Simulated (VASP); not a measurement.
# TlSnH3 (Pm-3m) in VASP: notebook

The runs below take TlSnH3 through single point, relaxation of cell and atoms, with PBEsol.

All numbers are computed with VASP 6.6.1; they aren't measurements. Logs are shortened: lines on timing, memory, paths and dates and some standing lists are left out, and cuts for length are marked.

## (1) The crystal as given

Symmetry: Pm-3m, No. 221, cubic system. Conventional cell: a = 4.182 Å, b = 4.182 Å, c = 4.182 Å, α = 90.00°, β = 90.00°, γ = 90.00°. Tl (site symmetry m-3m) has 12 H at 2.96 Å as nearest neighbours. Sn (site symmetry m-3m) is surrounded by 6 H at 2.09 Å. H (site symmetry 4/mmm) has 2 Sn at 2.09 Å as nearest neighbours.

The cell was built by a generator and needn't be a form met in nature.

## (2) Single point, PBEsol

Input file INCAR:

```
SYSTEM = TlSnH3
ALGO = Normal ; EDIFF = 1E-6
ENCUT = 520 ; GGA = PS
ISIF = 2 ; ISMEAR = 0
LASPH = .TRUE. ; LCHARG = .TRUE.
LELF = .TRUE. ; LREAL = .FALSE.
LVHAR = .TRUE. ; LWAVE = .FALSE.
NBANDS = 23 ; NELM = 100
PREC = Accurate ; SIGMA = 0.1
```

Input file KPOINTS:

```
k-points
0
G
  8 8 8
  0 0 0
```

Input file POSCAR:

```
TlSnH3
1.0
    4.1821609309      0.0000000000      0.0000000000
    0.0000000000      4.1821609309      0.0000000000
    0.0000000000      0.0000000000      4.1821609309
Tl Sn H
1 1 3
Direct
    0.0000000000      0.0000000000      0.0000000000
    0.5000000000      0.5000000000      0.5000000000
    0.5000000000      0.5000000000      0.0000000000
    0.5000000000      0.0000000000      0.5000000000
    0.0000000000      0.5000000000      0.5000000000
```

Potentials or basis: VASP PAW PBE potentials, release 64 (Tl_d, Sn_d, H).

Launch:

```bash
> cat potpaw_PBE.64/Tl_d/POTCAR potpaw_PBE.64/Sn_d/POTCAR potpaw_PBE.64/H/POTCAR > POTCAR
> mpirun -np 1 vasp_std > vasp.out
```

OUTCAR:

```text
SYSTEM = TlSnH3
   EDIFF = 1E-6
   ENCUT = 520
   GGA = PS
   ISIF = 2
   ISMEAR = 0
   LASPH = .TRUE.
   LREAL = .FALSE.
   NELM = 100
   PREC = Accurate

 ion  position               nearest neighbor table
   1  0.000  0.000  0.000-   2 3.62   2 3.62   2 3.62   2 3.62   2 3.62   2 3.62   2 3.62   2 3.62

   2  0.500  0.500  0.500-   3 2.09   4 2.09   5 2.09   3 2.09   4 2.09   5 2.09   1 3.62   1 3.62
                             1 3.62   1 3.62   1 3.62   1 3.62   1 3.62   1 3.62
   3  0.500  0.500  0.000-   2 2.09   2 2.09
   4  0.500  0.000  0.500-   2 2.09   2 2.09
   5  0.000  0.500  0.500-   2 2.09   2 2.09

  LATTYP: Found a simple cubic cell.
 ALAT       =     4.1821609309

  Lattice vectors:

 A1 = (   4.1821609309,   0.0000000000,   0.0000000000)
 A2 = (   0.0000000000,   4.1821609309,   0.0000000000)
 A3 = (   0.0000000000,   0.0000000000,   4.1821609309)

Analysis of symmetry for initial positions (statically):
=====================================================================
 Subroutine PRICEL returns:
 Original cell was already a primitive cell.

 Routine SETGRP: Setting up the symmetry group for a
 simple cubic supercell.

 Subroutine GETGRP returns: Found 48 space group operations
 (whereof 48 operations were pure point group operations)
 out of a pool of 48 trial point group operations.

The static configuration has the point symmetry O_h .

Analysis of symmetry for dynamics (positions and initial velocities):
=====================================================================
 Subroutine PRICEL returns:
 Original cell was already a primitive cell.

 Routine SETGRP: Setting up the symmetry group for a
 simple cubic supercell.

 Subroutine GETGRP returns: Found 48 space group operations
 (whereof 48 operations were pure point group operations)
 out of a pool of 48 trial point group operations.

The dynamic configuration has the point symmetry O_h .

 Subroutine INISYM returns: Found 48 space group operations
 (whereof 48 operations are pure point group operations),
 and found     1 'primitive' translations

----------------------------------------------------------------------------------------

                                     Primitive cell

  volume of cell :      73.1480

  direct lattice vectors                    reciprocal lattice vectors
[... 94 lines left out ...]
   LREAL  =      F    real-space projection
   EDIFFG = 0.1E-04   stopping-criterion for IOM
   NSW    =      0    number of steps for IOM
   IBRION =     -1    ionic relax: 0-MD 1-quasi-New 2-CG
   NFREE  =      0    steps in history (QN), initial steepest desc. (CG)
   ISIF   =      2    stress and relaxation
   ISYM   =      2    0-nonsym 1-usesym 2-fastsym
   POTIM  = 0.5000    time-step for ionic-motion
   TEBEG  =    0.0;   TEEND  =   0.0 temperature during run
   PSTRESS=    0.0 pullay stress
   NELECT =      30.0000    total number of electrons
   NUPDOWN=      -1.0000    fix difference up-down
   EMIN   =  10.00;   EMAX   =-10.00  energy-range for DOS
   EFERMI =   0.00;   METHOD = LEGACY
   ISMEAR =     0;   SIGMA  =   0.10  broadening in eV -4-tet -1-fermi 0-gaus
   EFERMI_NEDOS =   21; number of points for ismear=-14 and -15
   IALGO  =     38    algorithm
   IMIX   =      4    mixing-type and parameters
     AMIX     =   0.40;   BMIX     =  1.00
     AMIX_MAG =   1.60;   BMIX_MAG =  1.00
  volume/ion in A,a.u.               =      14.63        98.73
  Fermi-wavevector in a.u.,A,eV,Ry     =   1.216320  2.298511 20.128926  1.479434
  Thomas-Fermi vector in A             =   2.351678
   LORBIT       =      0    0 simple, 1 ext, 2 COOP (PROOUT), +10 PAW based schemes
   GGA     = PS    functional components
   LHFCALC =     F    Hartree Fock is set to
   AEXX    =    0.0000 exact exchange contribution
   IVDW    =     0    specifies the selected vdW correction
   LEPSILON=     F    determine dielectric tensor
   LRPA    =     F    only Hartree local field effects (RPA)
 non-spin polarized calculation
 Gauss-broadening in eV      SIGMA  =   0.10
  energy-cutoff  :      520.00
  volume of cell :       73.15
 maximum number of plane-waves:      1996
 NGX is ok and might be reduce to    32
   NGX = 15   NGY = 15   NGZ = 15

 number of electron      29.9999981 magnetization

 Free energy of the ion-electron system (eV)
  ---------------------------------------------------
  ext. energy  EPLUGINS =         0.00000000
  ---------------------------------------------------
  free energy    TOTEN  =       -14.93016943 eV

  energy without entropy =      -14.92094872  energy(sigma->0) =      -14.92555908

 E-fermi :   5.6692     XC(G=0):  -9.8754

 val. band max:        5.6522574257   @ k =   0.5000   0.3750   0.3750
 cond. band min:       5.7440140714   @ k =   0.3750   0.1250   0.0000
 fundamental gap:      0.0917566458
 Fermi energy:         5.6691901029

 k-point     1 :       0.0000    0.0000    0.0000
  band No.  band energies     occupation
      1     -15.9108      2.00000
      2     -15.9108      2.00000
      3     -15.8371      2.00000
      4     -15.8371      2.00000
      5     -15.8371      2.00000
      6      -6.2725      2.00000
[... 613 lines left out ...]
     22      14.0371      0.00000
     23      14.1098      0.00000

 [... further k-points ...]

------------------------ aborting loop because EDIFF is reached ----------------------------------------

  FORCE on cell =-STRESS in cart. coord.  units (eV):
  Direction    XX          YY          ZZ          XY          YZ          ZX
  --------------------------------------------------------------------------------------
  -------------------------------------------------------------------------------------
  Total       -0.0441492     -0.0441492     -0.0441492      0.0000000     -0.0000000      0.0000000
  in kB       -0.9670112     -0.9670112     -0.9670112      0.0000000     -0.0000000      0.0000000
  external PRESSURE =      -0.9670112 kB  Pullay stress =       0.0000000 kB

 VOLUME and BASIS-vectors are now :
 -----------------------------------------------------------------------------
  energy-cutoff  :      520.00
  volume of cell :       73.15
      direct lattice vectors                 reciprocal lattice vectors
     4.182160931  0.000000000  0.000000000     0.239110837  0.000000000  0.000000000
     0.000000000  4.182160931  0.000000000     0.000000000  0.239110837  0.000000000
     0.000000000  0.000000000  4.182160931     0.000000000  0.000000000  0.239110837

 POSITION                                       TOTAL-FORCE (eV/Angst)
 -----------------------------------------------------------------------------------
      0.00000      0.00000      0.00000         0.000000      0.000000      0.000000
      2.09108      2.09108      2.09108         0.000000      0.000000      0.000000
      2.09108      2.09108      0.00000         0.000000      0.000000      0.000000
      2.09108      0.00000      2.09108         0.000000      0.000000      0.000000
      0.00000      2.09108      2.09108         0.000000      0.000000      0.000000
 -----------------------------------------------------------------------------------
    total drift:                                0.000000      0.000000     -0.000000

  FREE ENERGIE OF THE ION-ELECTRON SYSTEM (eV)
  ---------------------------------------------------
  free  energy   TOTEN  =       -14.9301694295 eV

  energy  without entropy=      -14.9209487247  energy(sigma->0) =      -14.92555908
```

stdout:

```text
POSCAR found type information on POSCAR TlSnH
 POSCAR found :  3 types and       5 ions
 scaLAPACK will be used
 -----------------------------------------------------------------------------
|                                                                             |
|                                                                             |
|     You enforced a specific xc type in the INCAR file but a different       |
|     I HOPE YOU KNOW WHAT YOU ARE DOING!                                     |
|                                                                             |
 -----------------------------------------------------------------------------

 LDA part: xc-table for (Slater+PW92), standard interpolation
 POSCAR, INCAR and KPOINTS ok, starting setup
 FFT: planning ... GRIDC
 FFT: planning ... GRID_SOFT
 FFT: planning ... GRID
 WAVECAR not read
 entering main loop
```

It took 26 s on 1 thread of AMD EPYC 9R45 (Zen 5), shared host; peak memory 0.18 GiB.

Results:

- Free energy: -14.9302 eV
- Pressure: -0.1 GPa
- Band gap on the k mesh: none (metal or under the smearing width)

Levels at points of the mesh, in eV from the Fermi level:
```csv
k point,band 13,band 14,band 15,band 16,band 17,band 18
"(0.00, 0.00, 0.00)",-2.49,-2.49,-0.77,-0.77,-0.77,5.25
"(0.50, 0.00, 0.00)",-2.96,-2.41,0.77,0.93,0.93,2.62
"(0.50, 0.50, 0.00)",-6.25,-6.13,0.22,1.45,2.16,2.16
"(0.50, 0.50, 0.50)",-5.30,-5.30,-5.29,-0.76,-0.76,-0.76
```

Caveat: the PAW data sets were made with another functional, which shifts forces and pressure a little. Spin-orbit coupling is left out, which matters for the levels of Tl.

## (3) Relaxation of cell and atoms, PBEsol

Input file INCAR:

```
ALGO = Normal ; EDIFF = 1E-6
EDIFFG = -0.005 ; ENCUT = 600
GGA = PS ; IBRION = 2
ISIF = 3 ; ISMEAR = 0
LASPH = T ; LCHARG = F
LREAL = F ; LWAVE = F
NELM = 80 ; NSW = 100
PREC = Accurate ; SIGMA = 0.1
```

Input file KPOINTS:

```
k-points
0
Gamma
  8 8 8
```

POSCAR is that of step 2.

Potentials or basis: VASP PAW PBE potentials, release 64 (Tl_d, Sn_d, H).

Launch:

```bash
> cat potpaw_PBE.64/Tl_d/POTCAR potpaw_PBE.64/Sn_d/POTCAR potpaw_PBE.64/H/POTCAR > POTCAR
> mpirun -np 1 vasp_std > vasp.out
```

OUTCAR:

```text
EDIFF = 1E-6
   EDIFFG = -0.005
   ENCUT = 600
   GGA = PS
   IBRION = 2
   ISIF = 3
   ISMEAR = 0
   LASPH = T
   LREAL = F
   NELM = 80
   NSW = 100
   PREC = Accurate

 ion  position               nearest neighbor table
   1  0.000  0.000  0.000-   2 3.62   2 3.62   2 3.62   2 3.62   2 3.62   2 3.62   2 3.62   2 3.62

   2  0.500  0.500  0.500-   3 2.09   4 2.09   5 2.09   3 2.09   4 2.09   5 2.09   1 3.62   1 3.62
                             1 3.62   1 3.62   1 3.62   1 3.62   1 3.62   1 3.62
   3  0.500  0.500  0.000-   2 2.09   2 2.09
   4  0.500  0.000  0.500-   2 2.09   2 2.09
   5  0.000  0.500  0.500-   2 2.09   2 2.09

  LATTYP: Found a simple cubic cell.
 ALAT       =     4.1821609309

  Lattice vectors:

 A1 = (   4.1821609309,   0.0000000000,   0.0000000000)
 A2 = (   0.0000000000,   4.1821609309,   0.0000000000)
 A3 = (   0.0000000000,   0.0000000000,   4.1821609309)

Analysis of symmetry for initial positions (statically):
=====================================================================
 Subroutine PRICEL returns:
 Original cell was already a primitive cell.

 Routine SETGRP: Setting up the symmetry group for a
 simple cubic supercell.

 Subroutine GETGRP returns: Found 48 space group operations
 (whereof 48 operations were pure point group operations)
 out of a pool of 48 trial point group operations.

The static configuration has the point symmetry O_h .

Analysis of symmetry for dynamics (positions and initial velocities):
=====================================================================
 Subroutine PRICEL returns:
 Original cell was already a primitive cell.

 Routine SETGRP: Setting up the symmetry group for a
 simple cubic supercell.

 Subroutine GETGRP returns: Found 48 space group operations
 (whereof 48 operations were pure point group operations)
 out of a pool of 48 trial point group operations.

The dynamic configuration has the point symmetry O_h .

 Subroutine INISYM returns: Found 48 space group operations
 (whereof 48 operations are pure point group operations),
 and found     1 'primitive' translations

[... 125 lines left out ...]
   GGA     = PS    functional components
   LHFCALC =     F    Hartree Fock is set to
   AEXX    =    0.0000 exact exchange contribution
   IVDW    =     0    specifies the selected vdW correction
   LEPSILON=     F    determine dielectric tensor
   LRPA    =     F    only Hartree local field effects (RPA)
 conjugate gradient relaxation of ions
 non-spin polarized calculation
 Gauss-broadening in eV      SIGMA  =   0.10
  energy-cutoff  :      600.00
  volume of cell :       73.15
 maximum number of plane-waves:      2469
 NGX is ok and might be reduce to    36
   NGX = 17   NGY = 17   NGZ = 17

 number of electron      29.9999988 magnetization

 Free energy of the ion-electron system (eV)
  ---------------------------------------------------
  ext. energy  EPLUGINS =         0.00000000
  ---------------------------------------------------
  free energy    TOTEN  =       -14.93117718 eV

  energy without entropy =      -14.92195594  energy(sigma->0) =      -14.92656656

 E-fermi :   5.6691     XC(G=0):  -9.8753

 val. band max:        5.6520476225   @ k =   0.5000   0.3750   0.3750
 cond. band min:       5.7438726891   @ k =   0.3750   0.1250   0.0000
 fundamental gap:      0.0918250665
 Fermi energy:         5.6690512422

 k-point     1 :       0.0000    0.0000    0.0000
  band No.  band energies     occupation
      1     -15.9109      2.00000
      2     -15.9109      2.00000
      3     -15.8372      2.00000
      4     -15.8372      2.00000
      5     -15.8372      2.00000
      6      -6.2733      2.00000
[... 505 lines left out ...]
      6      -6.3254      2.00000
[... 11 lines left out ...]
     18       8.7243      0.00000
     19       8.7804      0.00000

 [... further k-points ...]

------------------------ aborting loop because EDIFF is reached ----------------------------------------

  FORCE on cell =-STRESS in cart. coord.  units (eV):
  Direction    XX          YY          ZZ          XY          YZ          ZX
  --------------------------------------------------------------------------------------
  -------------------------------------------------------------------------------------
  Total       -0.0037762     -0.0037762     -0.0037762      0.0000000      0.0000000     -0.0000000
  in kB       -0.0827115     -0.0827115     -0.0827115      0.0000000      0.0000000     -0.0000000
  external PRESSURE =      -0.0827115 kB  Pullay stress =       0.0000000 kB

 VOLUME and BASIS-vectors are now :
 -----------------------------------------------------------------------------
  energy-cutoff  :      600.00
  volume of cell :       73.15
      direct lattice vectors                 reciprocal lattice vectors
     4.182160931  0.000000000  0.000000000     0.239110837  0.000000000  0.000000000
     0.000000000  4.182160931  0.000000000     0.000000000  0.239110837  0.000000000
     0.000000000  0.000000000  4.182160931     0.000000000  0.000000000  0.239110837

 POSITION                                       TOTAL-FORCE (eV/Angst)
 -----------------------------------------------------------------------------------
      0.00000      0.00000      0.00000         0.000000      0.000000      0.000000
      2.09108      2.09108      2.09108         0.000000      0.000000      0.000000
      2.09108      2.09108      0.00000         0.000000      0.000000      0.000000
      2.09108      0.00000      2.09108         0.000000      0.000000      0.000000
      0.00000      2.09108      2.09108         0.000000      0.000000      0.000000
 -----------------------------------------------------------------------------------
    total drift:                                0.000000      0.000000      0.000000

  FREE ENERGIE OF THE ION-ELECTRON SYSTEM (eV)
  ---------------------------------------------------
  free  energy   TOTEN  =       -14.9311771816 eV

  energy  without entropy=      -14.9219559411  energy(sigma->0) =      -14.92656656

 reached required accuracy - stopping structural energy minimisation
```

Wall time 33 s (1 thread of AMD EPYC 9R45 (Zen 5), shared host); peak memory 0.22 GiB.

What came out:

- Free energy: -14.9312 eV
- Pressure after relaxing: 0.0 GPa
- Band gap on the k mesh: none (metal or under the smearing width)

Final structure:
```xyz
5
Lattice="4.1822 0.0000 0.0000 0.0000 4.1822 0.0000 0.0000 0.0000 4.1822" Properties=species:S:1:pos:R:3 pbc="T T T"
Tl    0.0000    0.0000    0.0000
Sn    2.0911    2.0911    2.0911
H     2.0911    2.0911    0.0000
H     2.0911    0.0000    2.0911
H     0.0000    2.0911    2.0911
```

Levels at points of the mesh, in eV from the Fermi level:
| k point | band 13 | band 14 | band 15 | band 16 | band 17 | band 18 |
| --- | --- | --- | --- | --- | --- | --- |
| (0.00, 0.00, 0.00) | -2.49 | -2.49 | -0.77 | -0.77 | -0.77 | 5.25 |
| (0.50, 0.00, 0.00) | -2.96 | -2.41 | 0.77 | 0.93 | 0.93 | 2.62 |
| (0.50, 0.50, 0.00) | -6.25 | -6.13 | 0.22 | 1.45 | 2.16 | 2.16 |
| (0.50, 0.50, 0.50) | -5.30 | -5.30 | -5.29 | -0.76 | -0.76 | -0.76 |

Caveat: the relaxation stopped at its first step, so nothing moved; the PAW data sets were made with another functional, which shifts forces and pressure a little. The run has no spin-orbit coupling, so splittings on Tl are missing.
